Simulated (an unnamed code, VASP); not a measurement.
**Cross-check of BeRu between VASP and the unnamed code**

One calculation is typed for both programs; each brings its own data sets. How far apart do they land? The cell is taken from a series of runs on this material, whose earlier steps may have relaxed, scaled, displaced or heated it; both programs get it as it stands.

Program: the unnamed code. Level of theory: plane waves, with VASP 6.6.1 beside it; PBE. Results are calculated unless marked as measured.

### Step 1. Starting point

Symmetry: P4/nmm, No. 129, tetragonal system. The conventional cell has a = 2.377 Å, b = 2.377 Å, c = 7.028 Å, α = 90.00°, β = 90.00°, γ = 90.00°. Ru has 8 Ru at 2.38 to 2.48 Å and 4 Be at 2.42 Å nearest. Be has 8 Be at 2.38 to 2.40 Å and 4 Ru at 2.42 Å nearest. Farther neighbours are not listed.

Coordinates:

```cif
data_structure
_symmetry_space_group_name_H-M 'P 1'
_symmetry_Int_Tables_number 1
_cell_length_a 2.3770
_cell_length_b 2.3770
_cell_length_c 7.0280
_cell_angle_alpha 90.000
_cell_angle_beta 90.000
_cell_angle_gamma 90.000
_cell_volume 39.71
loop_
_atom_site_label
_atom_site_type_symbol
_atom_site_fract_x
_atom_site_fract_y
_atom_site_fract_z
_atom_site_occupancy
Ru1 Ru 0.50000 0.00000 0.12960 1
Ru2 Ru 0.00000 0.50000 0.87040 1
Be3 Be 0.50000 0.00000 0.62170 1
Be4 Be 0.00000 0.50000 0.37830 1
```

### Step 2. VASP: relaxation of cell and atoms, PBE

The relaxed volume is the usual yardstick between codes: in a stiff, nearly cubic crystal its relative difference is about their pressure difference at one cell divided by the bulk modulus.

Lines of VASP's logs that name or quote its potential files are left out.

INCAR reads:

```
ALGO = Normal ; EDIFF = 1E-6
EDIFFG = -0.015 ; ENCUT = 600
GGA = PE ; IBRION = 2
ISIF = 3 ; ISMEAR = -1
LASPH = T ; LCHARG = F
LREAL = F ; LWAVE = F
NELM = 80 ; NSW = 90
PREC = Accurate ; SIGMA = 0.05
```

POSCAR reads:

```
BeRu
1.0
    2.3770000000      0.0000000000      0.0000000000
    0.0000000000      2.3770000000      0.0000000000
    0.0000000000      0.0000000000      7.0280000000
Ru Be
2 2
Direct
    0.5000000000      0.0000000000      0.1296000000
    0.0000000000      0.5000000000      0.8704000000
    0.5000000000      0.0000000000      0.6217000000
    0.0000000000      0.5000000000      0.3783000000
```

KPOINTS reads:

```
k-points
0
Gamma
  11 11 4
```

PAW data sets: Ru_pv and Be (PBE family, release 64).

On the command line:

```bash
$ mpirun -np 1 vasp_std > vasp.out
```

Numbers of over 12 decimals in the logs are rounded to 6 here.

The program printed:

```text
[banner, memory and clock lines left out]
POSCAR found type information on POSCAR RuBe
 POSCAR found :  2 types and       4 ions
 LDA part: xc-table for (Slater+PW92), standard interpolation
 POSCAR, INCAR and KPOINTS ok, starting setup
 FFT: planning ... GRIDC
 FFT: planning ... GRID_SOFT
 FFT: planning ... GRID
 WAVECAR not read
 entering main loop
N       E                     dE             d eps       ncg     rms          rms(c)
DAV:   1     0.338785176258E+03    0.33879E+03   -0.20785E+04  2520   0.187E+03
DAV:   2    -0.149328780881E+02   -0.35372E+03   -0.34247E+03  2640   0.514E+02
DAV:   3    -0.252338932829E+02   -0.10301E+02   -0.98066E+01  3100   0.918E+01
DAV:   4    -0.254168290522E+02   -0.18294E+00   -0.18218E+00  2828   0.104E+01
DAV:   5    -0.254212064499E+02   -0.43774E-02   -0.43767E-02  3172   0.161E+00    0.315E+01
DAV:   6    -0.242487885845E+02    0.11724E+01   -0.93100E+00  2764   0.261E+01    0.116E+01
DAV:   7    -0.240347383391E+02    0.21405E+00   -0.44014E+00  2668   0.158E+01    0.695E+00
DAV:   8    -0.237458176090E+02    0.28892E+00   -0.10347E+00  2700   0.865E+00    0.112E+00
DAV:   9    -0.237460724164E+02   -0.25481E-03   -0.51704E-02  2760   0.194E+00    0.303E-01
DAV:  10    -0.237457784301E+02    0.29399E-03   -0.19346E-03  2812   0.431E-01    0.113E-01
DAV:  11    -0.237457382470E+02    0.40183E-04   -0.20150E-04  3100   0.114E-01    0.474E-02
DAV:  12    -0.237457299893E+02    0.82577E-05   -0.29006E-05  2732   0.463E-02    0.418E-03
DAV:  13    -0.237457302909E+02   -0.30156E-06   -0.33608E-06  2488   0.160E-02
   1 F= -.23745730E+02 E0= -.23736989E+02  d E =-.237457E+02
[... from here on, the cycles between the ionic steps are left out ...]
   2 F= -.22345709E+02 E0= -.22325987E+02  d E =0.140002E+01
   3 F= -.25529157E+02 E0= -.25519383E+02  d E =-.178343E+01
   4 F= -.25548918E+02 E0= -.25539678E+02  d E =-.180319E+01
   7 F= -.26181639E+02 E0= -.26178562E+02  d E =-.630091E+00
   8 F= -.26560150E+02 E0= -.26552938E+02  d E =-.100860E+01
   9 F= -.26700042E+02 E0= -.26693048E+02  d E =-.139892E+00
  10 F= -.26717044E+02 E0= -.26710051E+02  d E =-.156894E+00
  11 F= -.26817364E+02 E0= -.26810575E+02  d E =-.100320E+00
  12 F= -.26818650E+02 E0= -.26811844E+02  d E =-.101607E+00
  13 F= -.26884318E+02 E0= -.26876996E+02  d E =-.656679E-01
  14 F= -.26886307E+02 E0= -.26878873E+02  d E =-.676564E-01
  15 F= -.26893581E+02 E0= -.26886189E+02  d E =-.727413E-02
  16 F= -.26893592E+02 E0= -.26886200E+02  d E =-.728567E-02
  17 F= -.26894001E+02 E0= -.26886260E+02  d E =-.408990E-03
  18 F= -.26894595E+02 E0= -.26887010E+02  d E =-.100288E-02
       N       E                     dE             d eps       ncg     rms          rms(c)
DAV:   1    -0.268962973698E+02   -0.17019E-02   -0.87571E-02  2528   0.426E+00    0.323E-01
DAV:   2    -0.268949748364E+02    0.13225E-02   -0.93975E-03  2732   0.103E+00    0.835E-02
DAV:   3    -0.268947527995E+02    0.22204E-03   -0.80776E-04  2704   0.244E-01    0.446E-02
DAV:   4    -0.268947322935E+02    0.20506E-04   -0.15750E-04  3076   0.110E-01    0.282E-02
DAV:   5    -0.268947388366E+02   -0.65431E-05   -0.14970E-05  3136   0.334E-02    0.832E-03
DAV:   6    -0.268947404441E+02   -0.16075E-05   -0.34536E-06  2676   0.158E-02    0.320E-03
DAV:   7    -0.268947405616E+02   -0.11746E-06   -0.25070E-07  1260   0.519E-03
  19 F= -.26894741E+02 E0= -.26887061E+02  d E =-.145226E-03
[... lines that VASP prints between these steps are left out, but for these:]
 ZBRENT: interpolating
 ZBRENT: interpolating
 ZBRENT: can't locate minimum, use default step
 ZBRENT: interpolating
 reached required accuracy - stopping structural energy minimisation
```

OUTCAR, selected parts (step 2):

```text
 ion  position               nearest neighbor table
   1  0.500  0.000  0.130-   4 2.42   4 2.42   4 2.42   4 2.42   2 2.48   2 2.48   2 2.48   2 2.48

   2  0.000  0.500  0.870-   3 2.42   3 2.42   3 2.42   3 2.42   1 2.48   1 2.48   1 2.48   1 2.48

   3  0.500  0.000  0.622-   2 2.42   2 2.42   2 2.42   2 2.42
   4  0.000  0.500  0.378-   1 2.42   1 2.42   1 2.42   1 2.42

----------------------------------------------------------------------------------------

  volume of cell :      39.7091

  direct lattice vectors                    reciprocal lattice vectors
     2.377000000  0.000000000  0.000000000     0.420698359  0.000000000  0.000000000
     0.000000000  2.377000000  0.000000000     0.000000000  0.420698359  0.000000000
     0.000000000  0.000000000  7.028000000     0.000000000  0.000000000  0.142287991

 Following reciprocal coordinates:
            Coordinates               Weight
  0.000000  0.000000  0.000000      1.000000
  0.090909  0.000000  0.000000      4.000000
  0.181818  0.000000  0.000000      4.000000
  0.272727  0.000000  0.000000      4.000000
  0.363636  0.000000  0.000000      4.000000
  0.454545  0.000000  0.000000      4.000000
  0.090909  0.090909  0.000000      4.000000
  0.181818  0.090909  0.000000      8.000000
  0.272727  0.090909  0.000000      8.000000
  0.363636  0.090909  0.000000      8.000000
  0.454545  0.090909  0.000000      8.000000
  0.181818  0.181818  0.000000      4.000000
  0.272727  0.181818  0.000000      8.000000
  0.363636  0.181818  0.000000      8.000000
  0.454545  0.181818  0.000000      8.000000
  0.272727  0.272727  0.000000      4.000000
  0.363636  0.272727  0.000000      8.000000
  0.454545  0.272727  0.000000      8.000000
[...]
band No.  band energies     occupation
      1     -32.9920      2.00000
      2     -32.9852      2.00000
      3     -32.5562      2.00000
      4     -32.5052      2.00000
      5     -32.3945      2.00000
      6     -32.3422      2.00000
      7       4.3426      2.00000
      8       4.9769      2.00000
      9       5.7360      2.00000
     10       5.7902      2.00000
     11       6.8616      2.00000
     12       6.9780      2.00000
     13       8.1540      2.00000
     14       8.1609      2.00000
     15       8.5858      2.00000
     16       9.0024      2.00000
     17      11.7769      0.00000
     18      11.9555      0.00000
     19      12.9360      0.00000
     20      13.1071      0.00000

 k-point    16 :       0.2727    0.2727    0.0000
  band No.  band energies     occupation
      1     -32.8899      2.00000
      2     -32.8539      2.00000
      3     -32.7231      2.00000
      4     -32.4829      2.00000
      5     -32.4639      2.00000
      6     -32.2797      2.00000
      7       3.3124      2.00000
      8       5.7321      2.00000
      9       5.8771      2.00000
     10       6.3312      2.00000
     11       6.9557      2.00000
     12       6.9722      2.00000
     13       7.1728      2.00000
     14       8.2275      2.00000
     15       8.9464      2.00000
     16       9.1634      2.00000
     17      10.8802      0.00001
     18      11.4373      0.00000
     19      12.3437      0.00000
     20      13.3796      0.00000

 k-point    17 :       0.3636    0.2727    0.0000
  band No.  band energies     occupation
      1     -32.9385      2.00000
      2     -32.9313      2.00000
      3     -32.6861      2.00000
      4     -32.5137      2.00000
      5     -32.4688      2.00000
      6     -32.3157      2.00000
      7       3.8321      2.00000
      8       5.2757      2.00000
      9       5.7643      2.00000
     10       6.0701      2.00000
     11       6.7974      2.00000
     12       7.0983      2.00000
     13       7.8836      2.00000
     14       8.3873      2.00000
     15       8.9189      2.00000
     16       9.4147      2.00000
     17      11.2460      0.00000
     18      11.7381      0.00000
     19      12.6690      0.00000
     20      13.8870      0.00000

 k-point    18 :       0.4545    0.2727    0.0000
  band No.  band energies     occupation
      1     -32.9828      2.00000
      2     -32.9819      2.00000
      3     -32.6261      2.00000
      4     -32.5661      2.00000
      5     -32.4242      2.00000
      6     -32.3673      2.00000
      7       4.3218      2.00000
      8       4.7839      2.00000
      9       5.7060      2.00000
     10       5.8068      2.00000
     11       6.9146      2.00000
     12       7.1048      2.00000
     13       8.3726      2.00000
     14       8.4091      2.00000
     15       8.9200      2.00000
     16       9.2800      2.00000
     17      11.8229      0.00000
     18      11.9178      0.00000
     19      13.6534      0.00000
     20      14.1815      0.00000

 [... further k-points ...]

------------------------ aborting loop because EDIFF is reached ----------------------------------------

  FORCE on cell =-STRESS in cart. coord.  units (eV):
  Direction    XX          YY          ZZ          XY          YZ          ZX
  --------------------------------------------------------------------------------------
  augment   155.10525   155.10525   157.51427    -0.00000    -0.00000     0.00000
  -------------------------------------------------------------------------------------
  Total        0.0221936      0.0221936      0.0065084      0.0000000     -0.0000000      0.0000000
  in kB        0.8172129      0.8172129      0.2396535      0.0000000     -0.0000000      0.0000000
  external PRESSURE =       0.6246931 kB  Pullay stress =       0.0000000 kB

 VOLUME and BASIS-vectors are now :
 -----------------------------------------------------------------------------
  energy-cutoff  :      600.00
  volume of cell :       43.51
      direct lattice vectors                 reciprocal lattice vectors
     2.775433811  0.000000000  0.000000000     0.360304035  0.000000000  0.000000000
     0.000000000  2.775433811  0.000000000     0.000000000  0.360304035 -0.000000000
     0.000000000  0.000000000  5.648613467    -0.000000000 -0.000000000  0.177034595

 POSITION                                       TOTAL-FORCE (eV/Angst)
 -----------------------------------------------------------------------------------
      1.38772      0.00000      0.85683         0.000000     -0.000000     -0.008975
      2.77543      1.38772      4.79178         0.000000      0.000000      0.008975
      1.38772      0.00000      3.35299         0.000000      0.000000      0.003235
      0.00000      1.38772      2.29562         0.000000     -0.000000     -0.003235
 -----------------------------------------------------------------------------------
    total drift:                               -0.000000     -0.000000      0.000000

  FREE ENERGIE OF THE ION-ELECTRON SYSTEM (eV)
  ---------------------------------------------------
  free  energy   TOTEN  =       -26.8947405616 eV

  energy  without entropy=      -26.8793809223  energy(sigma->0) =      -26.88706074

 reached required accuracy - stopping structural energy minimisation

[... 6 further parts left out ...]
```

(Part 1 of 2 ends here.)

[Lines on the potential files, build, host, timing and source positions are cut from VASP's logs without a mark.]

[Logs are printed without paths, hosts, clocks, repeated set-up lines and the standing remarks that a program may print on its own settings, such as how far it seeks lower states.]

[Hosts, paths, dates, database ids (printed as entryN), source tags and the programs' standing remarks are cut or masked in the printed files.]

[VASP runs that did not converge can be left out without a line of their own.]
